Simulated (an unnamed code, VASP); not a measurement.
**Cross-check of Te2W between VASP and the unnamed code**

One calculation is typed for both programs; each brings its own data sets. How far apart do they land? The cell is taken from a series of runs on this material, whose earlier steps may have relaxed, scaled, displaced or heated it; both programs get it as it stands.

Main program and level: unnamed code; plane waves, with VASP 6.6.1 beside it; LDA.

## 1. Starting point

The cell holds 3 atoms: 1 W and 2 Te. Its edges and angles: a = 3.346 Å, b = 3.346 Å, c = 30.424 Å, α = 90.0°, β = 90.0°, γ = 120.0°. Vacuum lies along c.

## 2. The unnamed code: zone-centre phonons, LDA

The unnamed code runs on its PAW soft_1 files.

Second derivatives magnify differences that forces hide, and they need a tight electronic threshold.

Input file input.yaml:

```yaml
crystal:
  lattice:
    - [3.3460981392, 0.0, 0.0]
    - [-1.6730490696, 2.8978059921, 0.0]
    - [0.0, 0.0, 30.424]
  atoms:
    - { symbol: W, position: [0.0, 0.0, 0.328687878] }
    - { symbol: Te, position: [0.3333333333, 0.6666666667, 0.3907796743] }
    - { symbol: Te, position: [0.6666666667, 0.3333333333, 0.2665960817] }
  periodic: [true, true, false]
kpoints:
  mp_grid: { grid: [15, 15, 1] }
hamiltonian:
  xc: lda
  pseudopotentials: { kind: paw, paw: { folder: soft_1 }, xc_functional: pbe }
scf:
  occupations: { method: methfessel_paxton, width: 0.2 }
output:
  eigenvalues: true
phonons:
  method: dfpt
```

Command:

```bash
dft run input.yaml --threads 4 --pin off --max-ram 16384MiB --backend cpu --events-out ev --progress --plain --runs-dir out
```

Numbers of over 12 decimals in the logs are rounded to 6 here.

Output:

```text
Warning: crystal.symmetry: narrowed to the stabiliser of the run's FFT grids — unitary ops 12 → 6. A phonons.method: dfpt run fills in the rows of the dynamical matrix that it does not solve by its symmetry operations, which is exact only for operations that map its FFT grids onto themselves: filled in by any other, the frequencies could depend on the order in which like atoms are typed, or, by more than the grids' own error, on where the crystal sits among the grids' points. Excluded: 6 operations. The run can therefore solve more perturbations, solve them on more k-points, or both, and cost more. [rest of the remark cut]
Engine: dft, aarch64-unknown-linux-gnu
Pseudopotentials: kind: paw
Pseudopotential: W, paw, valence charge 14, recommended cutoff 420 eV (normal), soft_1/W.paw
Pseudopotential: Te, paw, valence charge 16, recommended cutoff 420 eV (normal), soft_1/Te.paw
Functional definition: SPW92
  exchange = slater_x
  correlation = pw_c
Crystal: 3 atoms, lattice volume = 295.002 Å³
Basis set: ecut = 420 eV, 5825 PW (Γ), exchange–correlation on 48×48×432 points (8 copies of the dense FFT grid, shifted against one another)
Bands: 28, of which v1, the nominal top of the filled ones, is band 23 counted from 1 (22 counted from 0)
Symmetry: 12 space group operations
k-points: 64 of 225 (irreducible under 2 space group operations, time reversal used)
Non-local potential: W, projectors of the file, l = 0: 3, l = 1: 2, l = 2: 2, l = 3: 1
Non-local potential: Te, projectors of the file, l = 0: 2, l = 1: 2, l = 2: 2, l = 3: 1
PAW form: soft (Blöchl's): semilocal exchange-correlation on the pseudo side does not see the compensation charge
PAW frozen core: W, regenerated for the run's functional, and the local potential with it (the file was generated under x = pbe(κ = 0.804, μ = 0.219515), c = pbe(β = 0.066725))
PAW frozen core: Te, regenerated for the run's functional, and the local potential with it (the file was generated under x = pbe(κ = 0.804, μ = 0.219515), c = pbe(β = 0.066725))
PAW one-centre angular grid: W, 590 points (default); XC on 64 Gauss nodes
PAW one-centre angular grid: Te, 590 points (default); XC on 64 Gauss nodes
Initial density: superposition of atomic densities (neutral atoms: chi_scale 0, normalization atom)
Initial wavefunctions: pseudopotential atomic-orbital guess
Functional: x = slater, c = lda
SCF iter   1: F=—  HF=-23785.447610 eV  |F-HF|=—  |Δ(HF+E_count)|=         —  Δρ=1.58e-2  dr2=4.33e0  ethr=3.10e-3  ⟨swp⟩=15.8  Hψ=13948  notcnv=0
preconditioner: auto → LDOS  [insulator: Δε(μ)=0.205 eV  Ē_g=7.960 eV  σ=0.200 eV  W_gap=0.75  n_scr=18 (ndim 8)  ℏωp=9.2 eV  f_vac=0.733  D(μ)=0.57/eV (n_scr^D=4)  ε∞_Penn≈2.3  β→1.0]
SCF iter   2: F=—  HF=-23786.663609 eV  |F-HF|=—  |Δ(HF+E_count)|=    1.22e0  S|Δr|=    0.00e0  Δρ=2.76e-2  dr2=1.63e1  ethr=3.10e-3  ⟨swp⟩=5.4  Hψ=5343  notcnv=0  defer=11  recentre
SCF iter   3: F=—  HF=-23784.858768 eV  |F-HF|=—  |Δ(HF+E_count)|=    1.80e0  S|Δr|=    0.00e0  Δρ=5.43e-3  dr2=4.60e-1  ethr=3.10e-3  ⟨swp⟩=5.0  Hψ=5877  notcnv=0  defer=6
SCF iter   4: F=—  HF=-23784.782391 eV  |F-HF|=—  |Δ(HF+E_count)|=   7.64e-2  S|Δr|=    0.00e0  Δρ=5.47e-4  dr2=2.07e-3  ethr=1.00e-3  ⟨swp⟩=3.1  Hψ=3311  notcnv=0  defer=12
SCF iter   5: F=—  HF=-23784.780207 eV  |F-HF|=—  |Δ(HF+E_count)|=   2.18e-3  S|Δr|=    0.00e0  Δρ=3.87e-4  dr2=7.56e-4  ethr=4.51e-6  ⟨swp⟩=4.9  Hψ=5111  notcnv=0  defer=12
SCF iter   6: F=—  HF=-23784.780014 eV  |F-HF|=—  |Δ(HF+E_count)|=   1.93e-4  S|Δr|=    0.00e0  Δρ=9.39e-5  dr2=4.94e-5  ethr=1.64e-6  ⟨swp⟩=3.1  Hψ=3017  notcnv=0  defer=12
SCF iter   7: F=—  HF=-23784.780009 eV  |F-HF|=—  |Δ(HF+E_count)|=   5.16e-6  S|Δr|=    0.00e0  Δρ=2.02e-5  dr2=8.30e-7  ethr=1.07e-7  ⟨swp⟩=3.4  Hψ=4035  notcnv=0  defer=12
SCF iter   8: F=—  HF=-23784.780006 eV  |F-HF|=—  |Δ(HF+E_count)|=   2.46e-6  S|Δr|=    0.00e0  Δρ=3.78e-6  dr2=9.26e-8  ethr=1.80e-9  ⟨swp⟩=4.4  Hψ=4794  notcnv=0  defer=12
SCF iter   9: F=—  HF=-23784.780006 eV  |F-HF|=—  |Δ(HF+E_count)|=   2.89e-7  S|Δr|=    0.00e0  Δρ=1.04e-6  dr2=2.72e-9  ethr=2.01e-10  ⟨swp⟩=3.2  Hψ=3256  notcnv=0  defer=12
SCF iter  10: F=—  HF=-23784.780006 eV  |F-HF|=—  |Δ(HF+E_count)|=   5.79e-9  S|Δr|=    0.00e0  Δρ=2.10e-7  dr2=1.38e-10  ethr=5.91e-12  ⟨swp⟩=3.4  Hψ=4047  notcnv=0  defer=12
SCF iter  11: F=—  HF=-23784.780006 eV  |F-HF|=—  |Δ(HF+E_count)|=  5.35e-10  S|Δr|=    0.00e0  Δρ=4.66e-8  dr2=1.15e-11  ethr=1.00e-12  ⟨swp⟩=19.8  Hψ=16863  notcnv=0
SCF iter  12: F=-23784.780006 eV  HF=-23784.780006 eV  |F-HF|=7.28e-12  |Δ(HF+E_count)|=  2.91e-11  S|Δr|=    0.00e0  Δρ=9.26e-9  dr2=4.95e-13  ethr=1.00e-12  ⟨swp⟩=8.2  Hψ=9369  notcnv=0
SCF 1 converged in 12 iterations: F = -23784.780006 eV  dr2 = 4.95e-13
  greatest PAW one-centre occupation: 0.999 electrons in one spin orbital (limit 2), on the W atom at site 0 (counted from 0), in its partial waves of l = 0
DFPT response loops at Γ: preconditioner auto → none (partly filled bands, converged f_vac=0.738); β = 0.50; Broyden in place of MSR1
SCF converged after 12 iterations
Stability not checked: this state was not tested for a lower state beside it, because cold or Methfessel-Paxton smearing, or corrected tetrahedra, fill the levels in a way that the test cannot read (fill_not_monotonic; see scf.lower_state_search)
Free energy (F): -23784.780006 eV
Harris-Foulkes:  -23784.780006 eV  (|F-HF|=7.28e-12)
Internal energy: -23784.787007 eV  (E = F + TS)
E sigma→0 (E₀):  -23784.781757 eV
Entropy (-TS):   0.007001 eV (2.334 meV/atom)
Fermi energy:    -4.268340 eV
--- Per-component energies (eV) ---
  E_band       = -1415.452300
  E_kinetic    = 775.361105
  E_local      = -116021.289405  (includes V_loc(G=0)·N_el)
  E_nonlocal   = 125.364408
  E_hartree    = 57555.683345
  E_xc         = -511.599288
  E_vxc        = -439.017028  (∫ρ·V_xc dr)
  E_paw        = -17364.111002  (= ΣΔE_a)
  E_vpaw       = -967.238268  (= ΣTr[D̂ρ^β])
  E_aug_tail   = 0.000284  (compensation charges beyond the density's cutoff)
  E_ewald      = 51654.163012
  E_core_change = 1.640534  (= ΣΔE_core)
  E_smearing   = 0.007001  (= −TS)
  E_closure    = 0.000000  (closes the sum)
  Σ components = -23784.780006   (vs F -23784.780006, Δ=0.00e0)
--- Band table (eV; the first three rows and the last of 64) ---
  k-point 0: bands = [... 19 lower, -6.6142, -6.0483, -4.7352, -4.7352, -2.2787, -2.2787, -0.9255 (-0.9265°), -0.6049, ... 1 higher]
  k-point 1: bands = [... 19 lower, -6.5709, -6.0306, -4.8958, -4.8468, -2.6630, -2.2483, -0.8028 (-0.8039°), -0.6133, ... 1 higher]
  k-point 2: bands = [... 19 lower, -6.4759, -6.0671, -5.3833, -5.0818, -3.2811, -2.2486, -1.4440 (-1.4440°), -0.5570, ... 1 higher]
  k-point 63: bands = [... 19 lower, -8.1198, -7.8737, -6.9994, -4.5417, -4.0271, -2.8085, -2.2305, -0.7304, ... 1 higher]
  ° read free of the cell's end (the report's vacuum.weakly_bound_levels)
--- Phonons (Γ-DFPT): 6 representative perturbations + reference, on 64 of 225 k-points (Σ response iterations 26) ---
  ASR residual: 2.873e-5 → 0.000e0 eV/Å²; symmetrization residual: 2.408e-5 eV/Å²
  The last average, over the group as it would stand without the narrowing to the FFT grids, took up to 1.322e-6 eV/Å² of the zone centre's force constants
  ASR residual per site (eV/Å²): 2.87e-5 2.13e-5 2.18e-5
  Γ frequencies (cm⁻¹): 0.00 0.00 0.00 118.71 118.71 158.25 158.25 174.20 217.42
  non-analytic LO–TO correction: not included (Born effective charges unavailable; polar crystals: no LO–TO splitting at Γ)
```

Run time: 92 s. Hardware: 4 threads of Arm Neoverse V2, shared host; peak memory 1.7 GiB.

(Continued in part 2 of 2.)

[Lines on the potential files, build, host, timing and source positions are cut from VASP's logs without a mark.]

[Logs are printed without paths, hosts, clocks, repeated set-up lines and the standing remarks that a program may print on its own settings, such as how far it seeks lower states.]

[Hosts, paths, dates, database ids (printed as entryN), source tags and the programs' standing remarks are cut or masked in the printed files.]

[VASP runs that did not converge can be left out without a line of their own.]
